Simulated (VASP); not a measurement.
Level of theory: LDA (Ceperley-Alder, Perdew-Zunger), VASP's LDA PAW potentials (set 64) (plane waves; VASP 6.6.1).

A VASP calculation is set up with these files.

KPOINTS:
```
Regular mesh
0
G
14 14 14
```

**INCAR**
```
NSW  =  40   # most ionic steps
ENCUT  =  620
ISIF  =  3   # ions, shape and volume
ISMEAR  =  1   # Methfessel-Paxton
LWAVE  =  F
NELM  =  100
LCHARG  =  F
SYSTEM  =  HfN
EDIFF  =  1E-6   # SCF stop (eV)
IBRION  =  2   # conjugate gradients
PSTRESS  =  200
PREC  =  Accurate
SIGMA  =  0.1
EDIFFG  =  -0.02
LMAXMIX  =  6
ALGO  =  Normal
LREAL  =  F
LASPH  =  T
```

**POSCAR**
```
HfN
1.0
  0.0000000000   2.1887624981   2.1887624981
  2.1887624981   0.0000000000   2.1887624981
  2.1887624981   2.1887624981   0.0000000000
Hf N
1 1
Cartesian
  4.3775249962   4.3775249962   4.3775249962
  2.1887624981   2.1887624981   2.1887624981
```

POTCAR, in this order: Hf_pv N (LDA.64 set). Program: vasp_std.

Unless said otherwise, spin-orbit coupling is left out, though it shifts the bands of the heavy elements here.

Q: Predict the energy per atom (σ→0), band gap (on the k-mesh).

A: 
```json
{
 "energy per atom (σ→0)": "-11896 meV/atom",
 "band gap (on the k-mesh)": "none (metal, semimetal or under 0.01 eV)"
}
```

**OSZICAR**
```
...
DAV:   6    -0.238835110762E+02    0.29179E+01   -0.15258E+01  2582   0.289E+01    0.499E+01
DAV:   7    -0.238167106218E+02    0.66800E-01   -0.67263E-01  2612   0.694E+00    0.283E+01
DAV:   8    -0.237976369760E+02    0.19074E-01   -0.73585E-02  2624   0.263E+00    0.437E+00
DAV:   9    -0.237925872389E+02    0.50497E-02   -0.35989E-02  2606   0.133E+00    0.162E+00
DAV:  10    -0.237920474062E+02    0.53983E-03   -0.29958E-03  2627   0.464E-01    0.536E-02
DAV:  11    -0.237920496417E+02   -0.22355E-05   -0.66749E-05  2717   0.925E-02    0.443E-02
DAV:  12    -0.237920486671E+02    0.97457E-06   -0.89623E-06  2591   0.286E-02
   1 F= -.21174195E+02 E0= -.21174019E+02  d E =-.211742E+02
```

The compound is HfN in the rock salt structure. It was relaxed first under an external pressure of 20 GPa. F and E0 in the last line of OSZICAR include the pV term of this pressure (they are enthalpies), while the energy per atom in the answer leaves it out. The electron count is odd and the run is not spin-polarised, which forces a metal.
